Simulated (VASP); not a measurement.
All values below come from LDA (Ceperley-Alder, Perdew-Zunger), VASP's LDA PAW potentials (set 64) (plane waves; VASP).

Input for VASP

**POSCAR**
```
Rb atom
1
   12.0000000000     0.0000000000     0.0000000000
    0.0000000000    12.5000000000     0.0000000000
    0.0000000000     0.0000000000    13.0000000000
Rb
1
Direct
  0.0000000000   0.0000000000   0.0000000000
```

KPOINTS:
```
Automatic
0
G
  1 1 1
0 0 0
```

### INCAR
```
# general
SYSTEM  = Rb atom
PREC    = Normal
ENCUT   = 520
LREAL   = .FALSE.
LASPH   = .TRUE.
ISYM    = 0

# electronic loop
EDIFF   = 1E-6
NELM    = 200
ALGO    = All
LMAXMIX = 4

# smearing
ISMEAR  = 0
SIGMA   = 0.01

# spin
ISPIN   = 2
MAGMOM  = 1
NUPDOWN = 1

# output
LWAVE   = .FALSE.
LCHARG  = .FALSE.
LORBIT  = 10
```

POTCAR, in this order: Rb_sv (LDA.64 set). Program: vasp_gam. Read from the step before: WAVECAR.

Output

**OSZICAR**
```
       N       E                     dE             d eps       ncg     rms           ort
SDA:   1    -0.140300455987E+00   -0.14030E+00    0.00000E+00     9   0.210E-07   0.000E+00
CGA:   2    -0.140300468096E+00   -0.12109E-07   -0.10438E-07     9   0.407E-08   0.335E-08
   1 F= -.14030047E+00 E0= -.14030047E+00  d E =-.518370E-14  mag=     1.0000
```

File OUTCAR:
```
------------------------ aborting loop because EDIFF is reached ----------------------------------------
  FORCE on cell =-STRESS in cart. coord.  units (eV):
  Direction    XX          YY          ZZ          XY          YZ          ZX
  --------------------------------------------------------------------------------------
  Total       -0.0642914     -0.0446861     -0.0314602      0.0000000     -0.0000000      0.0000000
  in kB       -0.0528237     -0.0367155     -0.0258486      0.0000000     -0.0000000      0.0000000
  external PRESSURE =      -0.0384626 kB  Pullay stress =       0.0000000 kB
  volume of cell :     1950.00
      direct lattice vectors                 reciprocal lattice vectors
    12.000000000  0.000000000  0.000000000     0.083333333  0.000000000  0.000000000
     0.000000000 12.500000000  0.000000000     0.000000000  0.080000000  0.000000000
     0.000000000  0.000000000 13.000000000     0.000000000  0.000000000  0.076923077
 POSITION                                       TOTAL-FORCE (eV/Angst)
 -----------------------------------------------------------------------------------
      0.00000      0.00000      0.00000        -0.000002      0.000000     -0.000002
 -----------------------------------------------------------------------------------
    total drift:                               -0.000002      0.000000     -0.000002
  FREE ENERGIE OF THE ION-ELECTRON SYSTEM (eV)
  ---------------------------------------------------
  free  energy   TOTEN  =        -0.1403004681 eV

  energy  without entropy=       -0.1403004681  energy(sigma->0) =       -0.14030047

 total charge

# of ion       s       p       d       tot
------------------------------------------
    1        1.976   5.297   0.000   7.273

 magnetization (x)

# of ion       s       p       d       tot
------------------------------------------
    1        0.049  -0.003   0.000   0.046
```
(Selected blocks of OUTCAR.)

The atom is in its ground configuration, with one unpaired 5s electron.

The cell is a free atom in a box.
